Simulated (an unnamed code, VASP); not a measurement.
**Cross-check of TiW (W-Ti-Ti-W stack, (111) layers) between VASP and the unnamed code**

Aim: how closely do two programs agree when they are given the same cell, functional and k mesh? The cell is taken from a series of runs on this material, whose earlier steps may have relaxed, scaled, displaced or heated it; both programs get it as it stands.

Method: plane waves, with VASP 6.6.1 beside it; PBEsol, in the unnamed code.

### 1. The starting structure

The cell holds 4 atoms: 2 W and 2 Ti. Cell: a = 2.726 Å, b = 2.726 Å, c = 38.118 Å, α = 90.0°, β = 90.0°, γ = 120.0°. It derives from TiW. Vacuum lies along c.

As a file:

```xyz
4
Lattice="2.7260 0.0000 0.0000 -1.3630 2.3608 0.0000 0.0000 0.0000 38.1180" Properties=species:S:1:pos:R:3
W     0.0000    0.0000    5.4874
W     0.0000    0.0000   12.6716
Ti    0.0000    1.5739    7.8960
Ti    1.3630    0.7869   10.2630
```

### 2. VASP: zone-centre phonons, PBEsol

Second derivatives magnify differences that forces hide, and they need a tight electronic threshold.

Lines of VASP's logs that name or quote its potential files are left out.

Contents of INCAR:

```
SYSTEM = TiW
PREC = Accurate
ENCUT = 600
EDIFF = 1E-08
NELM = 120
ISMEAR = 1
SIGMA = 0.2
LREAL = .FALSE.
ALGO = Normal
GGA = PS
NBANDS = 24
LASPH = .TRUE.
LORBIT = 11
LWAVE = .FALSE.
LCHARG = .FALSE.
ISIF = 2
IBRION = 8
GGA_COMPAT = .FALSE.
NELMDL = -8
KPAR = 2
```

Contents of POSCAR:

```
TiW
1.0
    2.7260366573      0.0000026925      0.0000000000
   -1.3630206604      2.3608156506      0.0000000000
    0.0000000000      0.0000000000     38.1180212893
W Ti
2 2
Direct
    0.0000000000      0.0000000000      0.1439582215
    0.0000000000      0.0000000000      0.3324308823
    0.3333333333      0.6666666667      0.2071460709
    0.6666666667      0.3333333333      0.2692430329
```

Contents of KPOINTS:

```
Automatic mesh
0
Gamma
6 6 1
0 0 0
```

PAW data sets: W and Ti_sv (PBE family, release 64).

Started as:

```sh
$ mpirun -np 2 vasp_std
```

Numbers of over 12 decimals in the logs are rounded to 6 here.

The program printed:

```text
[banner, memory and clock lines left out]
running    2 mpi-ranks, on    1 nodes
 distrk:  each k-point on    1 cores,    2 groups
 distr:  one band on    1 cores,    1 groups

 POSCAR found type information on POSCAR W Ti
 POSCAR found :  2 types and       4 ions
|                                                                             |
|               ----> ADVICE to this user running VASP <----                  |
|                                                                             |
|     You enforced a specific xc type in the INCAR file but a different       |
|     [... a line on the potential file left out ...]
|     I HOPE YOU KNOW WHAT YOU ARE DOING!                                     |
|                                                                             |

 LDA part: xc-table for (Slater+PW92), standard interpolation
 POSCAR, INCAR and KPOINTS ok, starting setup
 FFT: planning ... GRIDC
 FFT: planning ... GRID_SOFT
 FFT: planning ... GRID
 WAVECAR not read
 entering main loop
       N       E                     dE             d eps       ncg     rms          rms(c)
DAV:   1     0.323857021342E+03    0.32386E+03   -0.18630E+04   424   0.141E+03
DAV:   2    -0.189044963050E+01   -0.32575E+03   -0.31729E+03   416   0.381E+02
DAV:   3    -0.404600367583E+02   -0.38570E+02   -0.37602E+02   624   0.114E+02
DAV:   4    -0.447530601404E+02   -0.42930E+01   -0.42718E+01   520   0.346E+01
DAV:   5    -0.451249265499E+02   -0.37187E+00   -0.37162E+00   520   0.830E+00
DAV:   6    -0.451334275697E+02   -0.85010E-02   -0.84951E-02   504   0.152E+00
DAV:   7    -0.451338472036E+02   -0.41963E-03   -0.41962E-03   512   0.244E-01
DAV:   8    -0.451338521334E+02   -0.49298E-05   -0.49290E-05   496   0.332E-02    0.284E+01
DAV:   9    -0.507979621578E+02   -0.56641E+01   -0.78976E+01   488   0.338E+01    0.173E+01
DAV:  10    -0.772067479496E+02   -0.26409E+02   -0.40096E+02   520   0.643E+01    0.397E+01
DAV:  11    -0.409159606965E+02    0.36291E+02   -0.19407E+02   528   0.568E+01    0.835E+00
DAV:  12    -0.409319520599E+02   -0.15991E-01   -0.16767E+01   472   0.192E+01    0.423E+00
DAV:  13    -0.408730315723E+02    0.58920E-01   -0.10862E+00   456   0.683E+00    0.252E+00
DAV:  14    -0.408852091840E+02   -0.12178E-01   -0.44559E-01   536   0.248E+00    0.201E+00
[...]
DAV:  28    -0.408454677832E+02   -0.75091E-06   -0.79476E-09   296   0.356E-04    0.114E-04
DAV:  29    -0.408454682283E+02   -0.44508E-06   -0.64922E-09   296   0.261E-04    0.132E-04
DAV:  30    -0.408454683618E+02   -0.13349E-06   -0.24813E-09   280   0.272E-04    0.948E-05
DAV:  31    -0.408454684104E+02   -0.48584E-07    0.97806E-11   264   0.947E-05    0.577E-05
DAV:  32    -0.408454684407E+02   -0.30352E-07    0.31704E-10   264   0.625E-05    0.349E-05
DAV:  33    -0.408454684631E+02   -0.22324E-07    0.41592E-10   248   0.690E-05    0.156E-05
DAV:  34    -0.408454684745E+02   -0.11408E-07    0.44069E-10   264   0.675E-05    0.380E-05
DAV:  35    -0.408454684771E+02   -0.26726E-08    0.49053E-10   264   0.433E-05
   1 F= -.40845468E+02 E0= -.40836387E+02  d E =-.272458E-01
 Linear response reoptimize wavefunctions to high precision
DAV:   1    -0.408454684791E+02   -0.19445E-08    0.50133E-10   264   0.239E-05
DAV:   2    -0.408454684791E+02    0.72760E-11    0.53329E-10   264   0.951E-06
 Linear response DOF=           4
 Linear response progress:
  Degree of freedom:   1/  4
       N       E                     dE             d eps       ncg     rms          rms(c)
RMM:   1    -0.106995988194E+00   -0.10700E+00   -0.76634E-02  1535   0.123E+00
RMM:   2    -0.107483563024E+00   -0.48757E-03   -0.47685E-03  1717   0.278E-01    0.130E-01
RMM:   3    -0.106591364871E+00    0.89220E-03   -0.89986E-04  1999   0.105E-01    0.744E-02
RMM:   4    -0.105998990643E+00    0.59237E-03   -0.63082E-04  1804   0.985E-02    0.189E-02
RMM:   5    -0.106039145275E+00   -0.40155E-04   -0.84971E-05  2229   0.283E-02    0.356E-02
RMM:   6    -0.106008935642E+00    0.30210E-04   -0.17223E-05  2108   0.170E-02    0.138E-02
RMM:   7    -0.106003006363E+00    0.59293E-05   -0.17519E-05  2066   0.196E-02    0.199E-02
RMM:   8    -0.105988520757E+00    0.14486E-04   -0.43911E-06  1896   0.123E-02    0.124E-03
RMM:   9    -0.105987494572E+00    0.10262E-05   -0.16971E-06  2366   0.484E-03    0.134E-03
RMM:  10    -0.105986740911E+00    0.75366E-06   -0.59435E-07  2251   0.266E-03    0.713E-04
RMM:  11    -0.105985803293E+00    0.93762E-06   -0.55267E-07  2414   0.139E-03    0.346E-04
RMM:  12    -0.105985187664E+00    0.61563E-06   -0.29564E-07  2458   0.734E-04    0.160E-04
RMM:  13    -0.105985039914E+00    0.14775E-06   -0.21385E-07  2540   0.410E-04    0.899E-05
RMM:  14    -0.105984962445E+00    0.77469E-07   -0.92334E-08  2462   0.260E-04    0.609E-05
RMM:  15    -0.105984909055E+00    0.53390E-07   -0.41644E-08  2470   0.188E-04    0.149E-05
RMM:  16    -0.105984904929E+00    0.41263E-08    0.75451E-09  2575   0.128E-04    0.731E-06
 first order change of Fermi-energy   0.47412E-03
 force on displaced ion       1 direction 1 :   0.825   0.001   0.002
 Linear response progress:
  Degree of freedom:   2/  4
       N       E                     dE             d eps       ncg     rms          rms(c)
RMM:   1    -0.168611098187E+00   -0.16861E+00   -0.71591E-02   656   0.162E+00
RMM:   2    -0.168213599083E+00    0.39750E-03   -0.53476E-03   632   0.392E-01    0.201E-01
RMM:   3    -0.200889521335E+00   -0.32676E-01   -0.10461E-02   709   0.496E-01    0.111E+00
RMM:   4    -0.169432471028E+00    0.31457E-01   -0.75227E-03   703   0.357E-01    0.228E-01
RMM:   5    -0.168421671797E+00    0.10108E-02   -0.30102E-03   685   0.261E-01    0.176E-01
RMM:   6    -0.168816401719E+00   -0.39473E-03   -0.22725E-03   714   0.211E-01    0.222E-01
RMM:   7    -0.167957964697E+00    0.85844E-03   -0.90700E-04   658   0.164E-01    0.542E-02
RMM:   8    -0.167939628958E+00    0.18336E-04   -0.26237E-04   696   0.737E-02    0.146E-02
RMM:   9    -0.167940121210E+00   -0.49225E-06   -0.42973E-05   818   0.270E-02    0.115E-02
RMM:  10    -0.167922069811E+00    0.18051E-04   -0.49708E-06   777   0.124E-02    0.588E-03
RMM:  11    -0.167920124874E+00    0.19449E-05   -0.21199E-06   801   0.638E-03    0.179E-03
RMM:  12    -0.167914547221E+00    0.55777E-05    0.13046E-06   767   0.396E-03    0.594E-04
RMM:  13    -0.167914845953E+00   -0.29873E-06    0.40095E-09   847   0.187E-03    0.345E-04
RMM:  14    -0.167913574901E+00    0.12711E-05   -0.20113E-06   811   0.104E-03    0.218E-04
RMM:  15    -0.167913309774E+00    0.26513E-06   -0.14003E-06   818   0.671E-04    0.102E-04
RMM:  16    -0.167912592057E+00    0.71772E-06    0.77632E-07   814   0.435E-04    0.524E-05
RMM:  17    -0.167912309373E+00    0.28268E-06    0.37120E-07   836   0.278E-04    0.314E-05
RMM:  18    -0.167912266037E+00    0.43336E-07    0.23218E-07   841   0.172E-04    0.139E-05
RMM:  19    -0.167912223671E+00    0.42365E-07    0.55343E-08   830   0.109E-04    0.115E-05
RMM:  20    -0.167912223558E+00    0.11299E-09    0.80991E-08   811   0.817E-05    0.856E-06
 first order change of Fermi-energy   0.44337E+00
 force on displaced ion       1 direction 3 :   0.000  -0.000  -5.010
 Linear response progress:
  Degree of freedom:   3/  4
       N       E                     dE             d eps       ncg     rms          rms(c)
RMM:   1    -0.521642312191E+00   -0.52164E+00    0.36284E+01   962   0.136E+02
RMM:   2    -0.492748831192E+00    0.28893E-01   -0.38136E-01  1744   0.433E+00    0.285E-01
RMM:   3    -0.491114835502E+00    0.16340E-02   -0.24478E-02  1960   0.105E+00    0.132E-01
RMM:   4    -0.491570303567E+00   -0.45547E-03   -0.81507E-03  2360   0.451E-01    0.378E-02
RMM:   5    -0.491996590127E+00   -0.42629E-03   -0.18363E-03  2508   0.178E-01    0.615E-02
RMM:   6    -0.492188773703E+00   -0.19218E-03   -0.47454E-04  2372   0.871E-02    0.146E-02
RMM:   7    -0.492541849644E+00   -0.35308E-03   -0.14414E-04  2247   0.531E-02    0.200E-02
RMM:   8    -0.492769163009E+00   -0.22731E-03   -0.50905E-05  2151   0.333E-02    0.103E-02
RMM:   9    -0.492809016707E+00   -0.39854E-04   -0.17142E-05  2450   0.185E-02    0.430E-03
RMM:  10    -0.492942054367E+00   -0.13304E-03   -0.11223E-05  2410   0.111E-02    0.122E-03
RMM:  11    -0.492965505091E+00   -0.23451E-04    0.16172E-07  2497   0.670E-03    0.481E-04
RMM:  12    -0.492977271143E+00   -0.11766E-04   -0.15115E-06  2555   0.387E-03    0.194E-04
RMM:  13    -0.492980896274E+00   -0.36251E-05    0.22912E-06  2590   0.230E-03    0.965E-05
RMM:  14    -0.492979274716E+00    0.16216E-05    0.15427E-06  2536   0.145E-03    0.475E-05
RMM:  15    -0.492979691644E+00   -0.41693E-06    0.79340E-07  2570   0.979E-04    0.211E-05
RMM:  16    -0.492980276960E+00   -0.58532E-06    0.66180E-07  2565   0.735E-04    0.131E-05
RMM:  17    -0.492980360924E+00   -0.83964E-07   -0.62026E-07  2594   0.580E-04    0.152E-05
RMM:  18    -0.492980347561E+00    0.13362E-07   -0.59204E-07  2582   0.487E-04    0.237E-05
RMM:  19    -0.492980234041E+00    0.11352E-06   -0.53309E-07  2521   0.423E-04    0.222E-05
RMM:  20    -0.492980237354E+00   -0.33128E-08   -0.66454E-07  2579   0.385E-04    0.221E-05
RMM:  21    -0.492980245711E+00   -0.83574E-08   -0.31135E-07  2573   0.359E-04    0.216E-05
 first order change of Fermi-energy  -0.20939E-03
 force on displaced ion       3 direction 1 :   0.092  -0.002   0.000
 Linear response progress:
  Degree of freedom:   4/  4
       N       E                     dE             d eps       ncg     rms          rms(c)
RMM:   1    -0.891377858050E+00   -0.89138E+00    0.29267E+01   337   0.134E+02
RMM:   2    -0.846734687845E+00    0.44643E-01   -0.37414E-01   618   0.434E+00    0.411E-01
RMM:   3    -0.102372047313E+01   -0.17699E+00   -0.55645E-02   682   0.163E+00    0.250E+00
RMM:   4    -0.859503714940E+00    0.16422E+00   -0.26470E-02   670   0.111E+00    0.723E-01
RMM:   5    -0.846672683327E+00    0.12831E-01   -0.12768E-02   699   0.640E-01    0.237E-01
RMM:   6    -0.848433545424E+00   -0.17609E-02   -0.40695E-03   699   0.389E-01    0.184E-01
RMM:   7    -0.847715454021E+00    0.71809E-03   -0.16747E-03   680   0.264E-01    0.397E-02
RMM:   8    -0.848126208289E+00   -0.41075E-03   -0.85956E-04   846   0.126E-01    0.193E-02
RMM:   9    -0.848384023861E+00   -0.25782E-03   -0.36532E-06   832   0.591E-02    0.135E-02
RMM:  10    -0.848546956183E+00   -0.16293E-03   -0.12410E-05   833   0.324E-02    0.438E-03
RMM:  11    -0.848649992362E+00   -0.10304E-03    0.36201E-05   876   0.167E-02    0.151E-03
RMM:  12    -0.848670512392E+00   -0.20520E-04    0.29010E-05   862   0.944E-03    0.825E-04
RMM:  13    -0.848679409338E+00   -0.88969E-05    0.19690E-05   876   0.563E-03    0.524E-04
RMM:  14    -0.848683278317E+00   -0.38690E-05    0.96648E-06   847   0.370E-03    0.411E-04
[...]
RMM:  32    -0.848683644437E+00   -0.26847E-08   -0.62043E-07   845   0.175E-04    0.597E-05
RMM:  33    -0.848683654636E+00   -0.10200E-07   -0.60310E-07   828   0.162E-04    0.668E-05
RMM:  34    -0.848683652636E+00    0.20006E-08   -0.48649E-07   822   0.148E-04    0.715E-05
RMM:  35    -0.848683655442E+00   -0.28065E-08   -0.41799E-07   789   0.138E-04    0.743E-05
RMM:  36    -0.848683654289E+00    0.11537E-08   -0.36171E-07   921   0.134E-04    0.856E-05
RMM:  37    -0.848683656051E+00   -0.17628E-08   -0.35607E-07   785   0.120E-04    0.876E-05
RMM:  38    -0.848683653647E+00    0.24049E-08   -0.24950E-07   846   0.114E-04    0.939E-05
RMM:  39    -0.848683653339E+00    0.30730E-09   -0.21203E-07   792   0.106E-04    0.969E-05
 first order change of Fermi-energy  -0.74933E+00
 force on displaced ion       3 direction 3 :   0.000  -0.000  -7.156
 Linear response finished
```

(Part 1 of 3 ends here.)

[Lines on the potential files, build, host, timing and source positions are cut from VASP's logs without a mark.]

[Logs are printed without paths, hosts, clocks, repeated set-up lines and the standing remarks that a program may print on its own settings, such as how far it seeks lower states.]

[Hosts, paths, dates, database ids (printed as entryN), source tags and the programs' standing remarks are cut or masked in the printed files.]

[VASP runs that did not converge can be left out without a line of their own.]
